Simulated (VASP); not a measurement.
Method: PBE GGA, VASP's PBE PAW potentials (set 64) (plane waves; VASP).

The input files of a VASP run:

### INCAR
```
# general
SYSTEM   =  ZnCu
PREC     =  Accurate
ENCUT    =  300   # plane-wave cut-off (eV)
LREAL    =  .False.
LASPH    =  .True.

# electronic loop
EDIFF    =  1E-6   # SCF stop (eV)
NELM     =  100   # most electronic steps
ALGO     =  Normal
LMAXMIX  =  4   # l cut-off of mixed one-centre charges

# smearing
ISMEAR   =  0
SIGMA    =  0.1

# functional
GGA      =  PE

# ions
ISIF     =  2   # forces and stress, cell fixed

# output
LWAVE    =  .False.
LCHARG   =  .False.
```

### POSCAR
```
ZnCu
1
    2.8913440000     0.0000000000     0.0000000000
    0.0000000000     2.8913440000     0.0000000000
    0.0000000000     0.0000000000     2.8913440000
Zn Cu
1 1
Direct
  0.5000000000   0.5000000000   0.5000000000
  0.0000000000   0.0000000000   0.0000000000
```

**KPOINTS**
```
Automatic mesh
0
Gamma
9 9 9
0 0 0
```

POTCAR, in this order: Zn Cu (PBE.64 set). Program: vasp_std.

The run wrote:

**OUTCAR**
```
 ion  position               nearest neighbor table
   1  0.500  0.500  0.500-   2 2.50   2 2.50   2 2.50   2 2.50   2 2.50   2 2.50   2 2.50   2 2.50
  LATTYP: Found a simple cubic cell.
 ALAT       =     2.8913440000
 Subroutine PRICEL returns:
 Original cell was already a primitive cell.
 Subroutine GETGRP returns: Found 48 space group operations
The static configuration has the point symmetry O_h .
The dynamic configuration has the point symmetry O_h .
 Subroutine INISYM returns: Found 48 space group operations
 Subroutine IBZKPT returns following result:
 Found     35 irreducible k-points:

 Following reciprocal coordinates:
            Coordinates               Weight
  0.000000  0.000000  0.000000      1.000000
  0.111111  0.000000  0.000000      6.000000
  0.222222  0.000000  0.000000      6.000000
  0.333333  0.000000  0.000000      6.000000
  0.444444  0.000000  0.000000      6.000000
  0.111111  0.111111  0.000000     12.000000
  0.222222  0.111111  0.000000     24.000000
  0.333333  0.111111  0.000000     24.000000
  0.444444  0.111111  0.000000     24.000000
  0.222222  0.222222  0.000000     12.000000
  0.333333  0.222222  0.000000     24.000000
  0.444444  0.222222  0.000000     24.000000
  0.333333  0.333333  0.000000     12.000000
  0.444444  0.333333  0.000000     24.000000
  0.444444  0.444444  0.000000     12.000000
  0.111111  0.111111  0.111111      8.000000
  0.222222  0.111111  0.111111     24.000000
  0.333333  0.111111  0.111111     24.000000
  0.444444  0.111111  0.111111     24.000000
  0.222222  0.222222  0.111111     24.000000
  0.333333  0.222222  0.111111     48.000000
  0.444444  0.222222  0.111111     48.000000
  0.333333  0.333333  0.111111     24.000000
  0.444444  0.333333  0.111111     48.000000
  0.444444  0.444444  0.111111     24.000000
...
```

File OSZICAR:
```
       N       E                     dE             d eps       ncg     rms          rms(c)
DAV:   1     0.884925912640E+02    0.88493E+02   -0.83621E+03  1113   0.170E+03
DAV:   2    -0.419514077405E+01   -0.92688E+02   -0.90249E+02  1064   0.280E+02
DAV:   3    -0.605472142753E+01   -0.18596E+01   -0.18559E+01  1281   0.534E+01
DAV:   4    -0.606545441625E+01   -0.10733E-01   -0.10732E-01  1197   0.347E+00
DAV:   5    -0.606559694138E+01   -0.14253E-03   -0.14252E-03  1311   0.432E-01    0.998E+00
DAV:   6    -0.582093860594E+01    0.24466E+00   -0.16656E+01  1155   0.105E+02    0.583E+00
DAV:   7    -0.494522921928E+01    0.87571E+00   -0.37665E+00  1153   0.103E+02    0.249E+00
DAV:   8    -0.494540106241E+01   -0.17184E-03   -0.16785E-01  1299   0.519E+00    0.137E+00
DAV:   9    -0.493524665382E+01    0.10154E-01   -0.18674E-02  1272   0.346E+00    0.591E-02
DAV:  10    -0.493525542410E+01   -0.87703E-05   -0.49995E-04  1346   0.238E-01    0.304E-02
DAV:  11    -0.493525766945E+01   -0.22454E-05   -0.83950E-06  1451   0.840E-02    0.884E-03
DAV:  12    -0.493525644178E+01    0.12277E-05   -0.10292E-06   777   0.259E-02    0.113E-03
DAV:  13    -0.493525629250E+01    0.14929E-06   -0.19108E-07   665   0.847E-03
   1 F= -.49352563E+01 E0= -.49343547E+01  d E =-.180316E-02
```

### OUTCAR
```
------------------------ aborting loop because EDIFF is reached ----------------------------------------
  FORCE on cell =-STRESS in cart. coord.  units (eV):
  Direction    XX          YY          ZZ          XY          YZ          ZX
  --------------------------------------------------------------------------------------
  Total        1.4334300      1.4334300      1.4334300      0.0000000      0.0000000     -0.0000000
  in kB       95.0140358     95.0140358     95.0140358      0.0000000      0.0000000     -0.0000000
  external PRESSURE =      95.0140358 kB  Pullay stress =       0.0000000 kB
  volume of cell :       24.17
      direct lattice vectors                 reciprocal lattice vectors
     2.891344000  0.000000000  0.000000000     0.345859918  0.000000000  0.000000000
     0.000000000  2.891344000  0.000000000     0.000000000  0.345859918  0.000000000
     0.000000000  0.000000000  2.891344000     0.000000000  0.000000000  0.345859918
 POSITION                                       TOTAL-FORCE (eV/Angst)
 -----------------------------------------------------------------------------------
      1.44567      1.44567      1.44567         0.000000      0.000000      0.000000
      0.00000      0.00000      0.00000         0.000000      0.000000      0.000000
 -----------------------------------------------------------------------------------
    total drift:                                0.000000      0.000000      0.000000
  FREE ENERGIE OF THE ION-ELECTRON SYSTEM (eV)
  ---------------------------------------------------
  free  energy   TOTEN  =        -4.9352562925 eV

  energy  without entropy=       -4.9334531365  energy(sigma->0) =       -4.93435471
```
(Selected blocks of OUTCAR.)

At this cut-off the stress carries a Pulay error, which pulls relaxed volumes low.

The structure comes from a computed database's ZnCu entry; how it stands against other phases isn't given here. The cell was rescaled from that entry's and is held compressed, which is why the pressure is large and positive; it isn't the equilibrium cell. The run is one of a series of settings (KPOINTS 9×9×9 Γ-centred mesh against the base run), some of them coarse on purpose. The electron count is odd and the run is not spin-polarised, which forces a metal.
